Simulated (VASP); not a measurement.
Here is the system:

```xyz
1
Lattice="-1.4710 1.4415 1.4703 1.4710 -1.4415 1.4703 1.4710 1.4415 -1.4703" Properties=species:S:1:pos:R:3 pbc="T T T"
Fe     0.0000     0.0000     0.0000
```
Starting moments (μB, in the order of the record's atoms Fe): 2.5.

All values below come from PBE GGA, VASP's PBE PAW potentials (set 64) (plane waves; VASP). Numerical set-up: 400 eV cut-off, 16×16×16 Γ-centred mesh, first-order Methfessel-Paxton smearing of 0.10 eV, potentials Fe.

Problem. Give the stress tensor in GPa (positive for a compressed cell).

Solution. 
```
-13.57    0.00    0.00
  0.00  -12.63    0.00
  0.00    0.00  -13.55
```
The pressure is its mean diagonal, -13.25 GPa.

The compound is Fe in the bcc structure. The cell was not relaxed at this level, and the lattice is strained from cubic to slightly orthorhombic.
